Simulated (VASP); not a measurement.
SnS (space group Cmcm): computed properties

All values below come from PBEsol GGA, VASP's PBE PAW potentials (set 64) (plane waves; VASP).

```
Item                                                                                                    Result
----------------------------------  --------------------------------------------------------------------------
space group                                                                                          Cmcm (63)
cell                                a = 4.040 Å, b = 11.300 Å, c = 4.036 Å, α = 90.00°, β = 90.00°, γ = 90.00°
volume per atom                                                                                  23.03 Å³/atom
band gap (over mesh and band path)                                    none (metal, semimetal or under 0.01 eV)
band gap with spin-orbit coupling                                                                      0.01 eV
density                                                                                             5.43 g/cm³
```

SnS is taken in the orthorhombic space group Cmcm (No. 63), Pearson symbol oS8. Cell: a = 4.0403 Å, b = 11.2996 Å, c = 4.0362 Å, α = β = γ = 90.00°. Sn on 4c is surrounded by 1 S at 2.588 Å and 4 S at 2.870 Å (square pyramidal). S on 4c sees 1 Sn at 2.588 Å and 4 Sn at 2.870 Å (square pyramidal). (Neighbours: up to the widest gap in distance over summed covalent radii, below 1.35, at either atom; cation-cation and far metal-metal contacts left out.)
(The calculation used a cell of 4 atoms; values per cell refer to that cell.)

Unless said otherwise, spin-orbit coupling is left out, though it shifts the bands of the heavy elements here.

Cmcm is the high-temperature phase of SnS; at room temperature SnS takes the less symmetric Pnma structure. The starting structure was measured at 905 K (Crystallography Open Database). It was relaxed first, without thermal motion, which changed the volume by -7 %, so part of that change is missing thermal expansion. Symmetry was kept, so distortions that lower it aren't found.
